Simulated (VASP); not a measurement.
Method: PBE GGA, VASP's PBE PAW potentials (set 64) (plane waves; VASP).

A VASP calculation is set up with these files.

### INCAR
```
# general
SYSTEM  = Rh
PREC    = Accurate
ENCUT   = 400
LREAL   = .FALSE.
LASPH   = .TRUE.

# electronic loop
EDIFF   = 1E-6
NELM    = 100
ALGO    = Normal
LMAXMIX = 4

# smearing
ISMEAR  = 1
SIGMA   = 0.1

# functional
GGA     = PE

# ions
ISIF    = 2

# output
LWAVE   = .FALSE.
LCHARG  = .FALSE.
```

KPOINTS:
```
Regular mesh
0
Monkhorst
  14 14 14
0 0 0
```

### POSCAR
```
Rh
2.7042510
  0.0000000000   0.6954195450   0.7186037835
  0.7050536359   0.0000000000   0.7186037835
  0.7050536359   0.6954195450   0.0000000000
Rh
1
direct
  0.0000000000   0.0000000000   0.0000000000
```

POTCAR, in this order: Rh_pv (PBE.64 set). Program: vasp_std.

The resulting files:

File OUTCAR:
```
 ion  position               nearest neighbor table
   1  0.000  0.000  0.000-
  LATTYP: Found a face centered orthorhombic cell.
 ALAT       =     3.7611780000
 B/A-ratio  =     1.0138536384
 C/A-ratio  =     1.0333384913
 Subroutine PRICEL returns:
 Original cell was already a primitive cell.
 Subroutine GETGRP returns: Found  8 space group operations
The static configuration has the point symmetry D_2h.
The dynamic configuration has the point symmetry D_2h.
 Subroutine INISYM returns: Found  8 space group operations
 Subroutine IBZKPT returns following result:
 Found   1372 irreducible k-points:

 Following reciprocal coordinates:
            Coordinates               Weight
  0.035714  0.035714  0.035714      8.000000
  0.107143  0.035714  0.035714      8.000000
  0.178571  0.035714  0.035714      8.000000
  0.250000  0.035714  0.035714      8.000000
  0.321429  0.035714  0.035714      8.000000
  0.392857  0.035714  0.035714      8.000000
  0.464286  0.035714  0.035714      8.000000
 -0.464286  0.035714  0.035714      8.000000
...
```

OSZICAR:
```
       N       E                     dE             d eps       ncg     rms          rms(c)
DAV:   1     0.954621869209E+02    0.95462E+02   -0.82236E+03 30642   0.120E+03
DAV:   2    -0.652975637164E+01   -0.10199E+03   -0.97612E+02 31222   0.344E+02
DAV:   3    -0.774313418542E+01   -0.12134E+01   -0.12084E+01 35056   0.431E+01
DAV:   4    -0.775035572231E+01   -0.72215E-02   -0.72208E-02 32751   0.344E+00
DAV:   5    -0.775046652686E+01   -0.11080E-03   -0.11080E-03 34882   0.397E-01    0.980E+00
DAV:   6    -0.727063151630E+01    0.47984E+00   -0.11414E+00 31462   0.158E+01    0.340E+00
DAV:   7    -0.725442388153E+01    0.16208E-01   -0.19991E-02 34150   0.178E+00    0.165E+00
DAV:   8    -0.725087856374E+01    0.35453E-02   -0.33482E-03 31249   0.913E-01    0.169E-01
DAV:   9    -0.725077286857E+01    0.10570E-03   -0.84356E-05 34651   0.146E-01    0.183E-02
DAV:  10    -0.725077709142E+01   -0.42229E-05   -0.30311E-06 32079   0.248E-02    0.203E-03
DAV:  11    -0.725077707512E+01    0.16303E-07   -0.19368E-07 17078   0.634E-03
   1 F= -.72507771E+01 E0= -.72507673E+01  d E =-.292632E-04
```

File OUTCAR:
```
------------------------ aborting loop because EDIFF is reached ----------------------------------------
  FORCE on cell =-STRESS in cart. coord.  units (eV):
  Direction    XX          YY          ZZ          XY          YZ          ZX
  --------------------------------------------------------------------------------------
  Total        0.1182137      0.3920429     -0.2896910      0.0000000      0.0000000      0.0000000
  in kB       13.5909240     45.0728081    -33.3055116      0.0000000      0.0000000      0.0000000
  external PRESSURE =       8.4527401 kB  Pullay stress =       0.0000000 kB
  volume of cell :       13.94
      direct lattice vectors                 reciprocal lattice vectors
     0.000000000  1.880589000  1.943285000    -0.262241155  0.265874149  0.257296279
     1.906642000  0.000000000  1.943285000     0.262241155 -0.265874149  0.257296279
     1.906642000  1.880589000  0.000000000     0.262241155  0.265874149 -0.257296279
 POSITION                                       TOTAL-FORCE (eV/Angst)
 -----------------------------------------------------------------------------------
      0.00000      0.00000      0.00000        -0.000000      0.000000      0.000000
 -----------------------------------------------------------------------------------
    total drift:                                0.000000      0.000000      0.000000
  FREE ENERGIE OF THE ION-ELECTRON SYSTEM (eV)
  ---------------------------------------------------
  free  energy   TOTEN  =        -7.2507770751 eV

  energy  without entropy=       -7.2507478120  energy(sigma->0) =       -7.25076732
```
(Selected blocks of OUTCAR.)

OUTCAR:
```
 val. band max:       11.6649886792   @ k =   0.2500   0.1786   0.3214

 cond. band min:      11.6663617048   @ k =  -0.3929  -0.0357   0.1071


 Fermi energy:        11.6651873248

 k-point     1 :       0.0357    0.0357    0.0357
  band No.  band energies     occupation
      1     -34.7125      2.00000
      2     -34.7001      2.00000
      3     -34.6908      2.00000
      4       3.8481      2.00000
      5       8.4702      2.00000
      6       8.6764      2.00000
      7       8.8158      2.00000
      8      10.4884      2.00000
      9      10.8510      2.00000
     10      27.7517      0.00000
     11      32.4474      0.00000

 k-point     2 :       0.1071    0.0357    0.0357
  band No.  band energies     occupation
      1     -34.7522      2.00000
      2     -34.7111      2.00000
      3     -34.6997      2.00000
      4       4.1142      2.00000
      5       8.4160      2.00000
      6       8.7872      2.00000
      7       8.8482      2.00000
      8      10.4267      2.00000
      9      10.8102      2.00000
     10      28.1212      0.00000
     11      31.5377      0.00000

 k-point     3 :       0.1786    0.0357    0.0357
  band No.  band energies     occupation
      1     -34.8568      2.00000
      2     -34.7317      2.00000
      3     -34.7115      2.00000
      4       4.7193      2.00000
      5       8.2799      2.00000
      6       8.8946      2.00000
      7       9.0492      2.00000
      8      10.3721      2.00000
      9      10.7778      2.00000
     10      28.7986      0.00000
     11      29.6547      0.00000

 k-point     4 :       0.2500    0.0357    0.0357
  band No.  band energies     occupation
      1     -35.0009      2.00000
      2     -34.7556      2.00000
      3     -34.7284      2.00000
      4       5.4351      2.00000
      5       8.3103      2.00000
      6       8.9178      2.00000
      7       9.1663      2.00000
      8      10.5262      2.00000
      9      10.9562      2.00000
...
```

The crystal is Rh in the fcc structure, with the cell strained to face-centred orthorhombic and not relaxed. It is a metal: the band edges printed are only the levels nearest the Fermi energy on this mesh, not a gap. The run is one of a series of settings (KPOINTS 14×14×14 Monkhorst-Pack mesh against the base run), some of them coarse on purpose.
